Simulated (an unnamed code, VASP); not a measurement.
# CuF: VASP beside the unnamed code

One calculation is typed for both programs; each brings its own data sets. How far apart do they land? The cell is generated by rule, not measured, and may not be a known phase. The cell is taken from a series of runs on this material, whose earlier steps may have relaxed, scaled, displaced or heated it; both programs get it as it stands.

Method: plane waves, with VASP 6.6.1 beside it; PBEsol, in the unnamed code.

The structure was built from a prototype and need not be the compound's stable phase.

### Step 1. Starting point

Symmetry: P6_3mc, No. 186, hexagonal system. Conventional cell: a = 2.753 Å, b = 2.753 Å, c = 6.752 Å, α = 90.00°, β = 90.00°, γ = 120.00°. Nearest to Cu lie 4 F at 1.90 to 2.17 Å. F has 4 Cu at 1.90 to 2.17 Å nearest. Farther neighbours and most contacts between anions are not listed.

Coordinates:

```xyz
4
Lattice="2.7534 0.0000 0.0000 -1.3767 2.3845 0.0000 0.0000 0.0000 6.7522" Properties=species:S:1:pos:R:3 pbc="T T T"
Cu    0.0000    1.5897    0.3176
Cu    1.3767    0.7948    3.6937
F     0.0000    1.5897    2.2145
F     1.3767    0.7948    5.5906
```

### Step 2. VASP: single point, PBEsol, pair 1

A single point takes one fixed geometry, so differences don't come from the geometry; what else differs is listed under the comparison.

Lines of VASP's logs that name or quote its potential files are left out.

File INCAR:

```
SYSTEM = CuF
PREC = Accurate
ENCUT = 600
EDIFF = 1E-06
NELM = 120
ISMEAR = 1
SIGMA = 0.15
LREAL = .FALSE.
ALGO = Normal
GGA = PS
NBANDS = 24
LASPH = .TRUE.
LORBIT = 11
LWAVE = .FALSE.
LCHARG = .FALSE.
ISIF = 2
GGA_COMPAT = .FALSE.
KPAR = 2
```

File POSCAR:

```
CuF
1.0
    2.7533824351     -0.0000024657      0.0000000000
   -1.3766890822      2.3845003680      0.0000000000
    0.0000000000      0.0000000000      6.7521585394
Cu F
2 2
Direct
    0.3333333334      0.6666666668      0.0470340470
    0.6666666668      0.3333333334      0.5470340470
    0.3333333334      0.6666666668      0.3279659530
    0.6666666668      0.3333333334      0.8279659530
```

File KPOINTS:

```
Automatic mesh
0
Gamma
15 15 6
0 0 0
```

Potentials, in the order of the species: Cu and F (PBE family, release 64).

Started as:

```
> mpirun -np 2 vasp_std
```

Numbers of over 12 decimals in the logs are rounded to 6 here.

The program printed:

```text
[banner, memory and clock lines left out]
running    2 mpi-ranks, on    1 nodes
 distrk:  each k-point on    1 cores,    2 groups
 distr:  one band on    1 cores,    1 groups

 POSCAR found type information on POSCAR CuF
 POSCAR found :  2 types and       4 ions
|                                                                             |
|               ----> ADVICE to this user running VASP <----                  |
|                                                                             |
|     You enforced a specific xc type in the INCAR file but a different       |
|     [... a line on the potential file left out ...]
|     I HOPE YOU KNOW WHAT YOU ARE DOING!                                     |
|                                                                             |

 LDA part: xc-table for (Slater+PW92), standard interpolation
 POSCAR, INCAR and KPOINTS ok, starting setup
 FFT: planning ... GRIDC
 FFT: planning ... GRID_SOFT
 FFT: planning ... GRID
 WAVECAR not read
 entering main loop
       N       E                     dE             d eps       ncg     rms          rms(c)
DAV:   1     0.366968694769E+03    0.36697E+03   -0.19609E+04  5336   0.264E+03
DAV:   2     0.288146841992E+02   -0.33815E+03   -0.31965E+03  5264   0.462E+02
DAV:   3    -0.169952718186E+02   -0.45810E+02   -0.44418E+02  6792   0.193E+02
DAV:   4    -0.182077784038E+02   -0.12125E+01   -0.12104E+01  6240   0.327E+01
DAV:   5    -0.182242474777E+02   -0.16469E-01   -0.16467E-01  6872   0.344E+00    0.107E+01
DAV:   6    -0.172047237970E+02    0.10195E+01   -0.17461E+01  7640   0.937E+01    0.797E+00
DAV:   7    -0.160372739614E+02    0.11674E+01   -0.43834E+00  6800   0.658E+01    0.204E+00
DAV:   8    -0.160357436222E+02    0.15303E-02   -0.41216E-01  7840   0.583E+00    0.892E-01
DAV:   9    -0.160202531511E+02    0.15490E-01   -0.23541E-02  7080   0.266E+00    0.274E-01
DAV:  10    -0.160195290810E+02    0.72407E-03   -0.96260E-03  8088   0.191E+00    0.118E-01
DAV:  11    -0.160193663340E+02    0.16275E-03   -0.76919E-04  8024   0.613E-01    0.252E-02
DAV:  12    -0.160193711268E+02   -0.47928E-05   -0.93278E-05  6720   0.103E-01    0.100E-02
DAV:  13    -0.160193707275E+02    0.39929E-06   -0.10235E-05  7256   0.421E-02    0.347E-03
DAV:  14    -0.160193706886E+02    0.38953E-07   -0.87767E-07  3424   0.153E-02
   1 F= -.16019371E+02 E0= -.16022602E+02  d E =0.969417E-02
```

From OUTCAR (step 2):

```text
ion  position               nearest neighbor table
   1  0.333  0.667  0.047-   3 1.90   4 2.17   4 2.17   4 2.17
   2  0.667  0.333  0.547-   4 1.90   3 2.17   3 2.17   3 2.17
   3  0.333  0.667  0.328-   1 1.90   2 2.17   2 2.17   2 2.17
   4  0.667  0.333  0.828-   2 1.90   1 2.17   1 2.17   1 2.17

  LATTYP: Found a hexagonal cell.
 ALAT       =     2.7533824351
 C/A-ratio  =     2.4523140895

 Subroutine GETGRP returns: Found 12 space group operations
 (whereof  6 operations were pure point group operations)

The static configuration has the point symmetry C_3v.
 The point group associated with its full space group is C_6v.

 Found    108 irreducible k-points:

   k-points           NKPTS =    108   k-points in BZ     NKDIM =    108   number of bands    NBANDS=     24

   dimension x,y,z NGX =    24 NGY =   24 NGZ =   54
   dimension x,y,z NGXF=    48 NGYF=   48 NGZF=  108

   ENCUT  =  600.0 eV  44.10 Ry    6.64 a.u.   5.50  5.50 13.49*2*pi/ulx,y,z

   NELECT =      36.0000    total number of electrons

 k-points in reciprocal lattice and weights: Automatic mesh
   0.00000000  0.00000000  0.00000000       0.001
   0.06666667 -0.00000000  0.00000000       0.004
   0.13333333 -0.00000000  0.00000000       0.004
   0.20000000 -0.00000000  0.00000000       0.004
   0.26666667 -0.00000000  0.00000000       0.004
   0.33333333 -0.00000000  0.00000000       0.004
   0.40000000 -0.00000000  0.00000000       0.004
   0.46666667 -0.00000000  0.00000000       0.004
   0.06666667  0.06666667  0.00000000       0.004
[...]
0.33333333  0.26666667  0.50000000       0.009
   0.33333333  0.33333333  0.50000000       0.001

 average (electrostatic) potential at core
       1 -65.6690       2 -65.6690       3 -75.9564       4 -75.9564

 E-fermi :   3.9806

 k-point     1 :       0.0000    0.0000    0.0000
  band No.  band energies     occupation
    ...
     15       3.0476      2.00000
     16       3.0476      2.00000
     17       3.5942      2.00164
     18       3.5942      2.00164
     19       4.0198      0.57381
     20       7.1950      0.00000
     21       9.7757      0.00000
     22      15.5655      0.00000
     23      17.7171      0.00000
     24      24.2088      0.00000

 k-point     2 :       0.0667   -0.0000    0.0000
  band No.  band energies     occupation
    ...
     14       2.7047      2.00000
     15       3.0155      2.00000
     16       3.0421      2.00000
     17       3.5287      2.00017
     18       3.6046      2.00225
     19       4.1395     -0.06044
     20       7.2170      0.00000
     21      10.0024      0.00000
     22      15.6469      0.00000
     23      17.7990      0.00000
    ...

 k-point     3 :       0.1333   -0.0000    0.0000
  band No.  band energies     occupation
    ...
     14       2.7952      2.00000
     15       2.9361      2.00000
     16       3.0281      2.00000
     17       3.4426      2.00000
     18       3.6312      2.00479
     19       4.3867     -0.00087
     20       7.2791      0.00000
     21      10.6281      0.00000
     22      15.8458      0.00000
     23      18.0501      0.00000
    ...

  Total        0.0033888      0.0033888      0.2213509     -0.0000000      0.0000000      0.0000000
  in kB        0.1224762      0.1224762      7.9999182     -0.0000000      0.0000000      0.0000000
  external PRESSURE =       2.7482902 kB  Pullay stress =       0.0000000 kB

  energy-cutoff  :      600.00
  volume of cell :       44.33
      direct lattice vectors                 reciprocal lattice vectors
     2.753382435 -0.000002466  0.000000000     0.363189837  0.209687316  0.000000000
    -1.376689082  2.384500368  0.000000000     0.000000376  0.419375283  0.000000000
     0.000000000  0.000000000  6.752158539     0.000000000  0.000000000  0.148100788

 POSITION                                       TOTAL-FORCE (eV/Angst)
 -----------------------------------------------------------------------------------
      0.00000      1.58967      0.31758         0.000000      0.000000     -0.056409
      1.37669      0.79483      3.69366        -0.000000     -0.000000     -0.056409
      0.00000      1.58967      2.21448         0.000000     -0.000000      0.056409
      1.37669      0.79483      5.59056        -0.000000      0.000000      0.056409
 -----------------------------------------------------------------------------------
    total drift:                               -0.000000     -0.000000     -0.000847

  FREE ENERGIE OF THE ION-ELECTRON SYSTEM (eV)
  ---------------------------------------------------
  free  energy   TOTEN  =       -16.0193706886 eV

  energy  without entropy=      -16.0290648558  energy(sigma->0) =      -16.02260208

 total charge
# of ion       s       p       d       tot
------------------------------------------
    1        0.295   0.244   9.296   9.836
    2        0.295   0.244   9.296   9.836
    3        1.734   4.307   0.000   6.041
    4        1.734   4.307   0.000   6.041
--------------------------------------------------
tot          4.058   9.103  18.593  31.753

[... 3 further parts left out ...]
```

This run has no spin polarisation, so a moment on Cu, if there is one, isn't seen. Methfessel-Paxton smearing is not meant for a cell with a gap.

### Step 3. The unnamed code: single point, PBEsol, pair 1

The unnamed code runs on its default PAW (the set named soft_2) files.

The same cell, functional, mesh and smearing now go to the unnamed code, which takes its cutoff from its data sets.

File input.yaml:

```yaml
crystal:
  lattice:
    - [2.7533824351, -2.4657e-06, 0.0]
    - [-1.3766890822, 2.384500368, 0.0]
    - [0.0, 0.0, 6.7521585394]
  atoms:
    - { symbol: Cu, position: [0.3333333333, 0.6666666667, 0.047034047] }
    - { symbol: Cu, position: [0.6666666667, 0.3333333333, 0.547034047] }
    - { symbol: F, position: [0.3333333333, 0.6666666667, 0.327965953] }
    - { symbol: F, position: [0.6666666667, 0.3333333333, 0.827965953] }
kpoints:
  mp_grid: { grid: [15, 15, 6] }
hamiltonian:
  xc: pbesol
scf:
  occupations: { method: methfessel_paxton, width: 0.15 }
output:
  forces: true
  stress: true
  eigenvalues: true
```

Started as:

```
> dft run input.yaml --threads 4 --pin off --max-ram 7168MiB --backend cpu --events-out ev --progress --plain --runs-dir out
```

The program printed:

```text
Engine: dft, aarch64-unknown-linux-gnu
Pseudopotentials: kind: paw
Pseudopotential: Cu, paw, valence charge 19, recommended cutoff 420 eV (normal), Cu.paw
Pseudopotential: F, paw, valence charge 7, recommended cutoff 420 eV (normal), F.paw
Functional definition: PBEsol
  exchange = pbesol_x
  correlation = pbesol_c
Crystal: 4 atoms, lattice volume = 44.331 Å³
Basis set: ecut = 420 eV, 857 PW (Γ), exchange–correlation on 40×40×96 points (8 copies of the dense FFT grid, shifted against one another)
Bands: 32, of which v1, the nominal top of the filled ones, is band 26 counted from 1 (25 counted from 0)
Symmetry: 12 space group operations
Space group: P63mc (ITA 186), of the structure as read, at distance tolerance 3.5e-5 Å
k-points: 108 of 1350 (time reversal used)
Non-local potential: Cu, projectors of the file, l = 0: 3, l = 1: 2, l = 2: 3, l = 3: 1
Non-local potential: F, projectors of the file, l = 0: 2, l = 1: 2, l = 2: 1
PAW form: soft (Blöchl's): semilocal exchange-correlation on the pseudo side does not see the compensation charge
PAW frozen core: Cu, regenerated for the run's functional, and the local potential with it (the file was generated under x = pbe(κ = 0.804, μ = 0.219515), c = pbe(β = 0.066725))
PAW frozen core: F, regenerated for the run's functional, and the local potential with it (the file was generated under x = pbe(κ = 0.804, μ = 0.219515), c = pbe(β = 0.066725))
PAW one-centre angular grid: Cu, 590 points (default); XC on 64 Gauss nodes
PAW one-centre angular grid: F, 110 points (default); XC on 64 Gauss nodes
Initial density: superposition of atomic densities (neutral atoms: chi_scale 0, normalization atom), corrected by the library's trained network
Initial wavefunctions: pseudopotential atomic-orbital guess
Functional: x = pbesol(κ = 0.804, μ = 0.123457), c = pbesol(β = 0.046)
SCF iter   1: F=—  HF=-14776.290152 eV  |F-HF|=—  |Δ(HF+E_count)|=         —  Δρ=2.26e-2  dr2=1.44e-1  ethr=1.77e-3  ⟨swp⟩=5.0  Hψ=12143  notcnv=0
preconditioner: auto → LDOS  [metal: Δε(μ)=0.063 eV  Ē_g=13.262 eV  σ=0.150 eV  W_gap=0.34  n_scr=24 (ndim 8)  ℏωp=33.5 eV  f_vac=0.035  D(μ)=1.13/eV (n_scr^D=4)  β→1.0]
SCF iter   2: F=—  HF=-14776.439407 eV  |F-HF|=—  |Δ(HF+E_count)|=   1.49e-1  S|Δr|=    0.00e0  Δρ=5.23e-2  dr2=6.65e-1  ethr=2.77e-4  ⟨swp⟩=2.0  Hψ=7593  notcnv=0  defer=183  recentre
SCF iter   3: F=—  HF=-14776.250735 eV  |F-HF|=—  |Δ(HF+E_count)|=   1.89e-1  S|Δr|=    0.00e0  Δρ=4.77e-3  dr2=6.40e-3  ethr=2.77e-4  ⟨swp⟩=2.0  Hψ=6546  notcnv=0  defer=183
SCF iter   4: F=—  HF=-14776.248909 eV  |F-HF|=—  |Δ(HF+E_count)|=   1.83e-3  S|Δr|=    0.00e0  Δρ=1.16e-3  dr2=4.31e-4  ethr=1.23e-5  ⟨swp⟩=2.0  Hψ=5403  notcnv=0  defer=167
SCF iter   5: F=—  HF=-14776.248872 eV  |F-HF|=—  |Δ(HF+E_count)|=   3.71e-5  S|Δr|=    0.00e0  Δρ=2.00e-4  dr2=7.16e-6  ethr=8.29e-7  ⟨swp⟩=2.1  Hψ=4316  notcnv=0  defer=167
SCF iter   6: F=—  HF=-14776.248748 eV  |F-HF|=—  |Δ(HF+E_count)|=   1.24e-4  S|Δr|=    0.00e0  Δρ=2.01e-5  dr2=6.74e-8  ethr=1.92e-10  ⟨swp⟩=8.0  Hψ=17800  notcnv=0
SCF iter   7: F=-14776.248748 eV  HF=-14776.248748 eV  |F-HF|=4.73e-10  |Δ(HF+E_count)|=   3.70e-8  S|Δr|=    0.00e0  Δρ=4.52e-6  dr2=4.54e-9  ethr=1.30e-10  ⟨swp⟩=2.6  Hψ=11882  notcnv=0
SCF 1 converged in 7 iterations: F = -14776.248748 eV  dr2 = 4.54e-9
  greatest PAW one-centre occupation: 1.000 electrons in one spin orbital (limit 2), on the Cu atom at site 1 (counted from 0), in its partial waves of l = 0
SCF converged after 7 iterations
Stability not checked: this state was not tested for a lower state beside it, because cold or Methfessel-Paxton smearing, or corrected tetrahedra, fill the levels in a way that the test cannot read (fill_not_monotonic; see scf.lower_state_search)
Free energy (F): -14776.248748 eV
Harris-Foulkes:  -14776.248748 eV  (|F-HF|=4.73e-10)
Internal energy: -14776.258442 eV  (E = F + TS)
E sigma→0 (E₀):  -14776.251171 eV
Entropy (-TS):   0.009694 eV (2.423 meV/atom)
Fermi energy:    9.997492 eV
Step filling:    the computed levels leave a gap of 0.0807 eV = 0.5 smearing widths at the electron count; against every level under it full and every level over it empty, smearing changes F+E_penalty+E_count by +4.383 meV and its σ→0 estimate by +1.960 meV
--- Per-component energies (eV) ---
  E_band       = -930.487553
  E_kinetic    = 1009.657984
  E_local      = -10379.176441  (includes V_loc(G=0)·N_el)
  E_nonlocal   = 959.682637
  E_hartree    = 4488.496949
  E_xc         = -329.328220
  E_vxc        = -425.785011  (∫ρ·V_xc dr)
  E_paw        = -3662.488102  (= ΣΔE_a)
  E_vpaw       = -1071.857973  (= ΣTr[D̂ρ^β])
  E_aug_tail   = 0.004343  (compensation charges beyond the density's cutoff)
  E_ewald      = -6863.604880
  E_core_change = 0.497290  (= ΣΔE_core)
  E_smearing   = 0.009694  (= −TS)
  E_closure    = -0.000000  (closes the sum)
  Σ components = -14776.248748   (vs F -14776.248748, Δ=0.00e0)
--- Forces (eV/Å), atoms counted from 1 ---
  atom   1  Cu    -0.00000000     0.00000000    -0.00003593
  atom   2  Cu     0.00000000    -0.00000000    -0.00003593
  atom   3  F     -0.00000000     0.00000000     0.00009143
  atom   4  F      0.00000000    -0.00000000     0.00009143
  max |Σ_I F_I| component: 1.11e-4 eV/Å
--- Stress (GPa, compression-positive) ---
        0.003385      -0.000000      -0.000000
       -0.000000       0.003385      -0.000000
       -0.000000      -0.000000      -0.001703
  P = ⅓ Tr σ = 0.0017 GPa (0.017 kbar)
--- Band table (eV; the first three rows and the last of 108) ---
  k-point 0: bands = [... 22 lower, 9.0643, 9.0643, 9.6097, 9.6097, 10.0328, 13.1977, 15.7825, 21.5616, ... 2 higher]
  k-point 1: bands = [... 22 lower, 9.1094, 9.1094, 9.5775, 9.5775, 10.1488, 12.7616, 16.2760, 20.8566, ... 2 higher]
  k-point 2: bands = [... 22 lower, 9.2212, 9.2212, 9.4876, 9.4876, 10.5136, 11.9343, 17.2907, 19.6711, ... 2 higher]
  k-point 107: bands = [... 22 lower, 9.1874, 9.1874, 9.8087, 9.8087, 16.4097, 16.4097, 17.0372, 17.0372, ... 2 higher]
```

Run time: 3.6 s. Hardware: 4 threads of Arm Neoverse V2, shared host.

The column dr2 measures how far the density is from self-consistency, as an energy; F and HF (Harris–Foulkes) agree once it is small.

The run ends at a pressure of 0.00 GPa.

### Step 4. Comparison

Known differences besides the potentials themselves: the data sets hold 52 valence electrons in the unnamed code (on its default PAW (the set named soft_2) files) and 36 in VASP; the cutoff is 420 eV in the unnamed code and 600 eV in VASP; the unnamed code makes its cores anew for this functional, VASP keeps those of its PBE data sets. Total energies have different zeros and are not compared.

The two programs side by side:

```csv
quantity,unnamed code,VASP,difference
pressure (GPa),0.00,0.27,-0.27
```

Forces (eV/Å; atoms numbered as in POSCAR):

```csv
atom,"unnamed code x, y, z","VASP x, y, z"
Cu1,"0.000, 0.000, 0.000","0.000, 0.000, -0.056"
Cu2,"0.000, 0.000, 0.000","0.000, 0.000, -0.056"
F3,"0.000, 0.000, 0.000","0.000, 0.000, 0.056"
F4,"0.000, 0.000, 0.000","0.000, 0.000, 0.056"
```

The forces differ by 33 meV/Å r.m.s., where the r.m.s. force is 0.000 eV/Å in the unnamed code and 0.033 eV/Å in VASP: the atoms lie near their places of rest in the unnamed code, so a percentage would say little (all taken over all components).

### Step 5. What the set-up changes

Further runs change the set-up of one program: the unnamed code's method, potentials or start, or VASP's data sets, cutoff or form of LDA. The table gives the unnamed code less VASP for each quantity, since a change that brings one quantity closer may part another.

```csv
run,r.m.s. force difference (meV/Å),pressure (GPa)
as above,33,-0.27
VASP with the data sets Cu_sv_GW and F and a cutoff of 700 eV,9.7,2.8
```

### Step 6. VASP: single point, PBEsol, pair 2

With cell and atoms fixed, the geometry can't cause a difference; cores, projectors, grids and the points listed under the comparison can.

INCAR is that of step 2.

File POSCAR:

```
CuF
1.0
    2.7533824351     -0.0000024657      0.0000000000
   -1.3766890822      2.3845003680      0.0000000000
    0.0000000000      0.0000000000      6.7521585394
Cu F
2 2
Direct
    0.2872020522      0.5744041044      0.0470340470
    0.7127979478      0.4255958956      0.5470340470
    0.3178789544      0.6357579087      0.3279659530
    0.6821210456      0.3642420913      0.8279659530
```

KPOINTS is that of step 2.

Started as:

```
> mpirun -np 2 vasp_std
```

The program printed:

```text
[banner, memory and clock lines left out]
running    2 mpi-ranks, on    1 nodes
[...]
[... a notice as in an earlier step ...]

 LDA part: xc-table for (Slater+PW92), standard interpolation
 POSCAR, INCAR and KPOINTS ok, starting setup
[...]
entering main loop
       N       E                     dE             d eps       ncg     rms          rms(c)
DAV:   1     0.368084537168E+03    0.36808E+03   -0.19609E+04 12600   0.264E+03
DAV:   2     0.286154587277E+02   -0.33947E+03   -0.32034E+03 12448   0.465E+02
DAV:   3    -0.170374168368E+02   -0.45653E+02   -0.44270E+02 16280   0.193E+02
DAV:   4    -0.182496578133E+02   -0.12122E+01   -0.12106E+01 14744   0.327E+01
[...]
DAV:  11    -0.160271154638E+02    0.18584E-03   -0.79755E-04 18992   0.650E-01    0.245E-02
DAV:  12    -0.160271245325E+02   -0.90687E-05   -0.96900E-05 16032   0.102E-01    0.101E-02
DAV:  13    -0.160271238379E+02    0.69466E-06   -0.74636E-06 16168   0.379E-02
   1 F= -.16027124E+02 E0= -.16029376E+02  d E =0.675786E-02
```

Hardware: 2 MPI ranks of Intel Xeon 6975P-C (Granite Rapids), shared host.

OUTCAR, selected parts (step 6):

```text
  Total        0.0572016      0.2377023      0.3568563      0.0000002      0.0000000      0.0000000
  in kB        2.0673433      8.5908786     12.8972631      0.0000058      0.0000000      0.0000000
  external PRESSURE =       7.8518283 kB  Pullay stress =       0.0000000 kB

 POSITION                                       TOTAL-FORCE (eV/Angst)
 -----------------------------------------------------------------------------------
      0.00000      1.36967      0.31758        -0.000000     -0.005297      0.119542
      1.37669      1.01483      3.69366         0.000000      0.005297      0.119542
      0.00000      1.51596      2.21448         0.000000      0.009414     -0.119542
      1.37669      0.86853      5.59056        -0.000000     -0.009414     -0.119542
 -----------------------------------------------------------------------------------
    total drift:                               -0.000000     -0.000000     -0.000223

  FREE ENERGIE OF THE ION-ELECTRON SYSTEM (eV)
  ---------------------------------------------------
  free  energy   TOTEN  =       -16.0271238379 eV

  energy  without entropy=      -16.0338816957  energy(sigma->0) =      -16.02937646

[... 1 part as in an earlier step ...]

[... 2 further parts left out ...]
[key lines of the parts left out:]
E-fermi :   4.0753
```

Oxides and halides of Cu are often magnetic insulators, and a metal at this level, without U or exact exchange, may be an artefact.

[end of part 1 of 2]

[Lines on the potential files, build, host, timing and source positions are cut from VASP's logs without a mark.]

[Logs are printed without paths, hosts, clocks, repeated set-up lines and the standing remarks that a program may print on its own settings, such as how far it seeks lower states.]

[Hosts, paths, dates, database ids (printed as entryN), source tags and the programs' standing remarks are cut or masked in the printed files.]

[VASP runs that did not converge can be left out without a line of their own.]
